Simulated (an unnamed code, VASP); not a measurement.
**MgSc2 (Sc-Mg-Sc stack, (111) layers): VASP beside the unnamed code**

Aim: how closely do two programs agree when they are given the same cell, functional and k mesh? The cell is taken from a series of runs on this material, whose earlier steps may have relaxed, scaled, displaced or heated it; both programs get it as it stands.

Method: plane waves, with VASP 6.6.1 beside it; PBEsol, in the unnamed code.

## Step 1: Starting point

The cell holds 3 atoms: 2 Sc and 1 Mg. Cell: a = 3.136 Å, b = 3.136 Å, c = 34.265 Å, α = 90.0°, β = 90.0°, γ = 120.0°. It derives from MgSc2. Vacuum lies along c.

Coordinates:

```
Sc Mg
1.0
     3.13570    0.00000    0.00000
    -1.56785    2.71559    0.00000
     0.00000    0.00000   34.26454
Sc Mg
2 1
Direct
  0.00000 0.00000 0.16025
  0.66667 0.33333 0.31348
  0.33333 0.66667 0.23687
```

## Step 2: VASP: zone-centre phonons, PBEsol

Second derivatives magnify differences that forces hide, and they need a tight electronic threshold.

Lines of VASP's logs that name or quote its potential files are left out.

INCAR

```
SYSTEM = MgSc2
PREC = Accurate
ENCUT = 600
EDIFF = 1E-08
NELM = 120
ISMEAR = 1
SIGMA = 0.2
LREAL = .FALSE.
ALGO = Normal
GGA = PS
NBANDS = 18
LASPH = .TRUE.
LORBIT = 11
LWAVE = .FALSE.
LCHARG = .FALSE.
ISIF = 2
IBRION = 8
GGA_COMPAT = .FALSE.
EFERMI = MIDGAP
NELMDL = -8
KPAR = 2
```

POSCAR

```
MgSc2
1.0
    3.1356989826      0.0000000000      0.0000000000
   -1.5678494913      2.7155949775      0.0000000000
    0.0000000000      0.0000000000     34.2645367144
Sc Mg
2 1
Direct
    1.0000000000      0.0000000000      0.1602517037
    0.6666666666      0.3333333334      0.3134821201
    0.3333333333      0.6666666667      0.2368669119
```

KPOINTS

```
Automatic mesh
0
Gamma
6 6 1
0 0 0
```

The projector-augmented-wave data sets are Sc_sv and Mg (PBE family, release 64).

Command:

```console
mpirun -np 2 vasp_std
```

Numbers of over 12 decimals in the logs are rounded to 6 here.

Log:

```text
[banner, memory and clock lines left out]
running    2 mpi-ranks, on    1 nodes
 distrk:  each k-point on    1 cores,    2 groups
 distr:  one band on    1 cores,    1 groups

 POSCAR found type information on POSCAR ScMg
 POSCAR found :  2 types and       3 ions
|                                                                             |
|               ----> ADVICE to this user running VASP <----                  |
|                                                                             |
|     You enforced a specific xc type in the INCAR file but a different       |
|     [... a line on the potential file left out ...]
|     I HOPE YOU KNOW WHAT YOU ARE DOING!                                     |
|                                                                             |

 LDA part: xc-table for (Slater+PW92), standard interpolation
 POSCAR, INCAR and KPOINTS ok, starting setup
 FFT: planning ... GRIDC
 FFT: planning ... GRID_SOFT
 FFT: planning ... GRID
 WAVECAR not read
 entering main loop
       N       E                     dE             d eps       ncg     rms          rms(c)
DAV:   1     0.368082701930E+03    0.36808E+03   -0.10752E+04   308   0.110E+03
DAV:   2     0.143574509506E+01   -0.36665E+03   -0.35893E+03   404   0.492E+02
DAV:   3    -0.148717685251E+02   -0.16308E+02   -0.15563E+02   384   0.124E+02
DAV:   4    -0.153985576810E+02   -0.52679E+00   -0.52415E+00   408   0.214E+01
DAV:   5    -0.154100780863E+02   -0.11520E-01   -0.11514E-01   400   0.315E+00
DAV:   6    -0.154103679846E+02   -0.28990E-03   -0.28983E-03   432   0.498E-01
DAV:   7    -0.154103745442E+02   -0.65596E-05   -0.65593E-05   384   0.811E-02
DAV:   8    -0.154103748362E+02   -0.29205E-06   -0.29174E-06   430   0.178E-02    0.771E+00
DAV:   9    -0.136400042978E+02    0.17704E+01   -0.99123E+00   358   0.242E+01    0.228E+00
DAV:  10    -0.134448537439E+02    0.19515E+00   -0.56129E-01   330   0.763E+00    0.101E+00
DAV:  11    -0.134108386937E+02    0.34015E-01   -0.11635E-01   362   0.262E+00    0.458E-01
DAV:  12    -0.134093249517E+02    0.15137E-02   -0.61319E-03   368   0.767E-01    0.839E-02
DAV:  13    -0.134092138079E+02    0.11114E-03   -0.17278E-03   374   0.195E-01    0.514E-02
DAV:  14    -0.134098448282E+02   -0.63102E-03   -0.55673E-04   346   0.109E-01    0.322E-02
[...]
DAV:  22    -0.134113581471E+02   -0.34308E-05   -0.16440E-07   288   0.244E-03    0.206E-04
DAV:  23    -0.134113630910E+02   -0.49438E-05   -0.22147E-07   202   0.920E-04    0.164E-04
DAV:  24    -0.134113641358E+02   -0.10448E-05   -0.30116E-08   190   0.666E-04    0.757E-05
DAV:  25    -0.134113654015E+02   -0.12657E-05   -0.32617E-08   182   0.679E-04    0.506E-05
DAV:  26    -0.134113657027E+02   -0.30126E-06   -0.51207E-09   168   0.442E-04    0.308E-05
DAV:  27    -0.134113657683E+02   -0.65525E-07    0.36329E-10   176   0.289E-04    0.231E-05
DAV:  28    -0.134113658093E+02   -0.41020E-07    0.55819E-10   160   0.128E-04    0.134E-05
DAV:  29    -0.134113658123E+02   -0.30318E-08    0.10076E-09   144   0.139E-04
   1 F= -.13411366E+02 E0= -.13421543E+02  d E =0.305322E-01
 Linear response reoptimize wavefunctions to high precision
DAV:   1    -0.134113658167E+02   -0.43819E-08    0.10623E-09   160   0.742E-05
DAV:   2    -0.134113658168E+02   -0.58208E-10    0.11334E-09   144   0.553E-05
DAV:   3    -0.134113658168E+02   -0.36380E-11    0.11307E-09   144   0.362E-05
 Linear response DOF=           4
 Linear response progress:
  Degree of freedom:   1/  4
       N       E                     dE             d eps       ncg     rms          rms(c)
RMM:   1    -0.721480271949E+00   -0.72148E+00   -0.66011E+01   726   0.208E+02
RMM:   2    -0.719896566190E+00    0.15837E-02   -0.17140E-01  1056   0.441E+00    0.139E-01
RMM:   3    -0.719176788719E+00    0.71978E-03   -0.15612E-02  1239   0.108E+00    0.428E-02
RMM:   4    -0.718407763886E+00    0.76902E-03   -0.12889E-03  1473   0.300E-01    0.239E-02
RMM:   5    -0.717969728142E+00    0.43804E-03   -0.26679E-04  1481   0.117E-01    0.917E-03
RMM:   6    -0.717996285261E+00   -0.26557E-04   -0.22777E-05  1194   0.349E-02    0.126E-02
RMM:   7    -0.718036951500E+00   -0.40666E-04   -0.73642E-06  1119   0.218E-02    0.359E-03
RMM:   8    -0.718170855773E+00   -0.13390E-03   -0.51029E-06  1562   0.103E-02    0.129E-03
RMM:   9    -0.718136622981E+00    0.34233E-04   -0.18802E-06  1489   0.525E-03    0.210E-04
RMM:  10    -0.718141386951E+00   -0.47640E-05   -0.84235E-07  1547   0.233E-03    0.897E-05
RMM:  11    -0.718145670449E+00   -0.42835E-05   -0.39883E-07  1410   0.153E-03    0.560E-05
RMM:  12    -0.718144861466E+00    0.80898E-06   -0.25574E-07  1549   0.110E-03    0.229E-05
RMM:  13    -0.718144796538E+00    0.64928E-07   -0.16873E-07  1388   0.923E-04    0.103E-05
RMM:  14    -0.718144424732E+00    0.37181E-06   -0.11703E-07  1611   0.798E-04    0.788E-06
RMM:  15    -0.718144480880E+00   -0.56149E-07   -0.87714E-08  1318   0.751E-04    0.241E-06
RMM:  16    -0.718144467188E+00    0.13692E-07   -0.55876E-08  1475   0.693E-04    0.249E-06
RMM:  17    -0.718144462632E+00    0.45560E-08   -0.49139E-08  1429   0.662E-04    0.232E-06
 first order change of Fermi-energy   0.21043E-03
 force on displaced ion       1 direction 1 :  -0.580  -0.003   0.003
 Linear response progress:
  Degree of freedom:   2/  4
       N       E                     dE             d eps       ncg     rms          rms(c)
RMM:   1    -0.898718849247E+00   -0.89872E+00   -0.67270E+01   273   0.207E+02
RMM:   2    -0.892826572218E+00    0.58923E-02   -0.18823E-01   360   0.445E+00    0.125E-01
RMM:   3    -0.894630372084E+00   -0.18038E-02   -0.20699E-02   421   0.112E+00    0.561E-02
RMM:   4    -0.894469985109E+00    0.16039E-03   -0.23900E-03   389   0.404E-01    0.879E-02
RMM:   5    -0.894046965237E+00    0.42302E-03   -0.35517E-04   359   0.164E-01    0.367E-02
RMM:   6    -0.894098744285E+00   -0.51779E-04   -0.22728E-04   478   0.626E-02    0.147E-02
RMM:   7    -0.894141384776E+00   -0.42640E-04   -0.38962E-05   468   0.336E-02    0.415E-03
RMM:   8    -0.894151129607E+00   -0.97448E-05   -0.16167E-05   469   0.149E-02    0.154E-03
RMM:   9    -0.894146114579E+00    0.50150E-05   -0.49725E-06   515   0.768E-03    0.984E-04
RMM:  10    -0.894150236630E+00   -0.41221E-05   -0.17215E-06   499   0.481E-03    0.311E-04
RMM:  11    -0.894150981099E+00   -0.74447E-06   -0.20552E-07   520   0.246E-03    0.226E-04
RMM:  12    -0.894152206411E+00   -0.12253E-05    0.71217E-08   482   0.190E-03    0.153E-04
RMM:  13    -0.894152174067E+00    0.32344E-07    0.22182E-07   437   0.169E-03    0.105E-04
RMM:  14    -0.894151461717E+00    0.71235E-06    0.34920E-07   500   0.126E-03    0.763E-05
[...]
RMM:  27    -0.894150308778E+00   -0.22262E-08    0.54421E-07   465   0.683E-04    0.361E-06
RMM:  28    -0.894150312278E+00   -0.34993E-08    0.54026E-07   486   0.680E-04    0.446E-06
RMM:  29    -0.894150317559E+00   -0.52810E-08    0.54519E-07   478   0.677E-04    0.551E-06
RMM:  30    -0.894150327619E+00   -0.10060E-07    0.54008E-07   522   0.676E-04    0.670E-06
RMM:  31    -0.894150334060E+00   -0.64415E-08    0.54644E-07   502   0.673E-04    0.780E-06
RMM:  32    -0.894150340250E+00   -0.61896E-08    0.53726E-07   498   0.672E-04    0.851E-06
RMM:  33    -0.894150341525E+00   -0.12748E-08    0.54765E-07   383   0.670E-04    0.897E-06
RMM:  34    -0.894150341877E+00   -0.35258E-09    0.53500E-07   338   0.670E-04    0.893E-06
 first order change of Fermi-energy  -0.26875E+00
 force on displaced ion       1 direction 3 :  -0.000   0.000  -2.218
 Linear response progress:
  Degree of freedom:   3/  4
       N       E                     dE             d eps       ncg     rms          rms(c)
RMM:   1    -0.129846994802E-02   -0.12985E-02   -0.10464E-03   789   0.229E-01
RMM:   2    -0.131357333372E-02   -0.15103E-04   -0.52371E-05   757   0.370E-02    0.212E-02
RMM:   3    -0.130904671876E-02    0.45266E-05   -0.11653E-05   872   0.161E-02    0.136E-02
RMM:   4    -0.131708470689E-02   -0.80380E-05   -0.32451E-06   875   0.150E-02    0.125E-03
RMM:   5    -0.131729093613E-02   -0.20623E-06   -0.66913E-07   921   0.363E-03    0.501E-04
RMM:   6    -0.131804218455E-02   -0.75125E-06   -0.66913E-08   971   0.121E-03    0.168E-04
RMM:   7    -0.131832207991E-02   -0.27990E-06   -0.12661E-08   945   0.458E-04    0.448E-05
RMM:   8    -0.131837525791E-02   -0.53178E-07   -0.21735E-09   982   0.145E-04    0.205E-05
RMM:   9    -0.131840262563E-02   -0.27368E-07   -0.61369E-10   959   0.657E-05    0.767E-06
RMM:  10    -0.131840992935E-02   -0.73037E-08   -0.74327E-10   945   0.481E-05    0.206E-06
 first order change of Fermi-energy   0.33516E-03
 force on displaced ion       3 direction 1 :  -1.034   0.000   0.000
 Linear response progress:
  Degree of freedom:   4/  4
       N       E                     dE             d eps       ncg     rms          rms(c)
RMM:   1    -0.829872407541E-02   -0.82987E-02    0.92864E-03   434   0.106E+00
RMM:   2    -0.714427830680E-02    0.11544E-02   -0.91828E-04   326   0.226E-01    0.643E-02
RMM:   3    -0.826867912757E-02   -0.11244E-02   -0.61048E-05   393   0.186E-01    0.157E-01
RMM:   4    -0.708079623087E-02    0.11879E-02   -0.25555E-04   329   0.147E-01    0.267E-02
RMM:   5    -0.710145079556E-02   -0.20655E-04   -0.10366E-04   418   0.481E-02    0.844E-03
RMM:   6    -0.711118035215E-02   -0.97296E-05   -0.17727E-05   460   0.238E-02    0.524E-03
RMM:   7    -0.711741798060E-02   -0.62376E-05   -0.20877E-06   369   0.103E-02    0.113E-03
RMM:   8    -0.711729077167E-02    0.12721E-06    0.12815E-06   465   0.403E-03    0.528E-04
RMM:   9    -0.711776109722E-02   -0.47033E-06   -0.11283E-07   451   0.158E-03    0.129E-04
RMM:  10    -0.711789543255E-02   -0.13434E-06    0.39091E-09   531   0.567E-04    0.761E-05
RMM:  11    -0.711805875178E-02   -0.16332E-06   -0.10100E-08   489   0.334E-04    0.274E-05
RMM:  12    -0.711803467174E-02    0.24080E-07   -0.33093E-09   500   0.136E-04    0.155E-05
RMM:  13    -0.711806529925E-02   -0.30628E-07   -0.21385E-08   445   0.865E-05    0.129E-05
RMM:  14    -0.711803349670E-02    0.31803E-07   -0.19555E-08   498   0.576E-05    0.500E-06
RMM:  15    -0.711802160503E-02    0.11892E-07    0.11348E-09   454   0.557E-05    0.360E-06
RMM:  16    -0.711801897214E-02    0.26329E-08    0.14299E-09   495   0.462E-05    0.206E-06
 first order change of Fermi-energy   0.75795E-04
 force on displaced ion       3 direction 3 :  -0.000   0.000  -4.326
 Linear response finished
```

From OUTCAR (step 2):

```text
ion  position               nearest neighbor table
   1  0.000  0.000  0.160-   3 3.19   3 3.19   3 3.19
   2  0.667  0.333  0.313-   3 3.19   3 3.19   3 3.19
   3  0.333  0.667  0.237-   2 3.19   1 3.19   2 3.19   1 3.19   2 3.19   1 3.19

  LATTYP: Found a hexagonal cell.
 ALAT       =     3.1356989826
 C/A-ratio  =    10.9272404349

 Subroutine GETGRP returns: Found 12 space group operations
 (whereof  6 operations were pure point group operations)

The static configuration has the point symmetry C_3v.
 The point group associated with its full space group is D_3d.

 Found      7 irreducible k-points:

   k-points           NKPTS =      7   k-points in BZ     NKDIM =      7   number of bands    NBANDS=     18

   dimension x,y,z NGX =    28 NGY =   28 NGZ =  280
   dimension x,y,z NGXF=    56 NGYF=   56 NGZF=  560

   ENCUT  =  600.0 eV  44.10 Ry    6.64 a.u.   6.26  6.26 68.43*2*pi/ulx,y,z

   NELECT =      24.0000    total number of electrons

 k-points in reciprocal lattice and weights: Automatic mesh
   0.00000000  0.00000000  0.00000000       0.028
   0.16666667  0.00000000  0.00000000       0.167
   0.33333333  0.00000000  0.00000000       0.167
   0.50000000  0.00000000  0.00000000       0.083
   0.16666667  0.16666667  0.00000000       0.167
   0.33333333  0.16666667  0.00000000       0.333
   0.33333333  0.33333333  0.00000000       0.056

 average (electrostatic) potential at core
       1 -52.9989       2 -52.9989       3 -42.7414

  Total       -0.1839332     -0.1839332     -0.0849891     -0.0000000      0.0000000      0.0000000
  in kB       -1.0100117     -1.0100117     -0.4666911     -0.0000000      0.0000000      0.0000000
  external PRESSURE =      -0.8289048 kB  Pullay stress =       0.0000000 kB

  energy-cutoff  :      600.00
  volume of cell :      291.77
      direct lattice vectors                 reciprocal lattice vectors
     3.135698983  0.000000000  0.000000000     0.318908162  0.184121713  0.000000000
    -1.567849491  2.715594977  0.000000000     0.000000000  0.368243427  0.000000000
     0.000000000  0.000000000 34.264536714     0.000000000  0.000000000  0.029184693

 POSITION                                       TOTAL-FORCE (eV/Angst)
 -----------------------------------------------------------------------------------
      0.00000      0.00000      5.49095        -0.000000     -0.000000      0.014900
      1.56785      0.90520     10.74132         0.000000      0.000000     -0.014900
     -0.00000      1.81040      8.11613        -0.000000      0.000000      0.000000
 -----------------------------------------------------------------------------------
    total drift:                                0.000000     -0.000000      0.000013

 Eigenvectors and eigenvalues of the dynamical matrix
 ----------------------------------------------------

   1 f  =    7.434452 THz    46.712043 2PiTHz  247.986642 cm-1    30.746411 meV
             X         Y         Z           dx          dy          dz
      0.000000  0.000000  5.490950     0.000000    0.000000   -0.326263
      1.567849  0.905198 10.741320     0.000000    0.000000   -0.326263
     -0.000000  1.810397  8.116135    -0.000000    0.000000    0.887189

   2 f  =    3.636087 THz    22.846210 2PiTHz  121.286817 cm-1    15.037642 meV
             X         Y         Z           dx          dy          dz
      0.000000  0.000000  5.490950    -0.326748   -0.000000    0.000000
      1.567849  0.905198 10.741320    -0.326748   -0.000000   -0.000000
     -0.000000  1.810397  8.116135     0.886832    0.000000    0.000000

   3 f  =    3.636087 THz    22.846210 2PiTHz  121.286817 cm-1    15.037642 meV
             X         Y         Z           dx          dy          dz
      0.000000  0.000000  5.490950    -0.000000    0.326748   -0.000000
      1.567849  0.905198 10.741320    -0.000000    0.326748   -0.000000
     -0.000000  1.810397  8.116135     0.000000   -0.886832    0.000000

   4 f  =    3.513559 THz    22.076345 2PiTHz  117.199727 cm-1    14.530908 meV
             X         Y         Z           dx          dy          dz
      0.000000  0.000000  5.490950    -0.000000   -0.000000   -0.707107
      1.567849  0.905198 10.741320    -0.000000   -0.000000    0.707107
     -0.000000  1.810397  8.116135     0.000000    0.000000    0.000000

   5 f  =    1.866332 THz    11.726511 2PiTHz   62.254142 cm-1     7.718526 meV
             X         Y         Z           dx          dy          dz
      0.000000  0.000000  5.490950    -0.707107    0.000001   -0.000000
      1.567849  0.905198 10.741320     0.707107   -0.000001    0.000000
     -0.000000  1.810397  8.116135    -0.000000   -0.000000    0.000000

   6 f  =    1.866332 THz    11.726511 2PiTHz   62.254142 cm-1     7.718526 meV
             X         Y         Z           dx          dy          dz
      0.000000  0.000000  5.490950     0.000001    0.707107   -0.000000
      1.567849  0.905198 10.741320    -0.000001   -0.707107    0.000000
     -0.000000  1.810397  8.116135     0.000000    0.000000    0.000000

   7 f/i=    0.000898 THz     0.005644 2PiTHz    0.029965 cm-1     0.003715 meV
             X         Y         Z           dx          dy          dz
      0.000000  0.000000  5.490950     0.000000    0.000000    0.627337
      1.567849  0.905198 10.741320     0.000000    0.000000    0.627337
     -0.000000  1.810397  8.116135     0.000000    0.000000    0.461406

   8 f/i=    0.003248 THz     0.020407 2PiTHz    0.108338 cm-1     0.013432 meV
             X         Y         Z           dx          dy          dz
      0.000000  0.000000  5.490950     0.627085   -0.000000    0.000000
      1.567849  0.905198 10.741320     0.627085   -0.000000   -0.000000
     -0.000000  1.810397  8.116135     0.462091    0.000000    0.000000

   9 f/i=    0.003248 THz     0.020407 2PiTHz    0.108338 cm-1     0.013432 meV
             X         Y         Z           dx          dy          dz
      0.000000  0.000000  5.490950     0.000000    0.627085    0.000000
      1.567849  0.905198 10.741320     0.000000    0.627085    0.000000
     -0.000000  1.810397  8.116135     0.000000    0.462091    0.000000

 ELASTIC MODULI CONTR FROM IONIC RELAXATION (kBar)
 Direction    XX          YY          ZZ          XY          YZ          ZX
 --------------------------------------------------------------------------------
 XX         -39.8626     25.0684    -35.8558     -0.0000     38.9913      0.0000
 YY          25.0684    -39.8626    -35.8558      0.0000    -38.9913     -0.0000
 ZZ         -35.8558    -35.8558   -173.8022     -0.0000     -0.0000      0.0000
 XY          -0.0000      0.0000     -0.0000    -32.4655      0.0000     35.8449
 YZ          38.9913    -38.9913     -0.0000      0.0000    -46.8288     -0.0000
 ZX           0.0000     -0.0000      0.0000     35.8449     -0.0000    -39.5761
 --------------------------------------------------------------------------------
```

The gap is read on the k-mesh alone, so it is an upper bound where the band edges lie off the mesh. Energies printed during the response cycles are not total energies of the cell. The gap is under twice the smearing width, so the edge states are partly filled and the run can't tell a small gap from a semimetal. The PAW data sets were made with PBE, which is usual practice but a small mismatch for other functionals. Methfessel-Paxton smearing is not meant for a cell with a gap.

(Continued in part 2 of 2.)

[Lines on the potential files, build, host, timing and source positions are cut from VASP's logs without a mark.]

[Logs are printed without paths, hosts, clocks, repeated set-up lines and the standing remarks that a program may print on its own settings, such as how far it seeks lower states.]

[Hosts, paths, dates, database ids (printed as entryN), source tags and the programs' standing remarks are cut or masked in the printed files.]

[VASP runs that did not converge can be left out without a line of their own.]
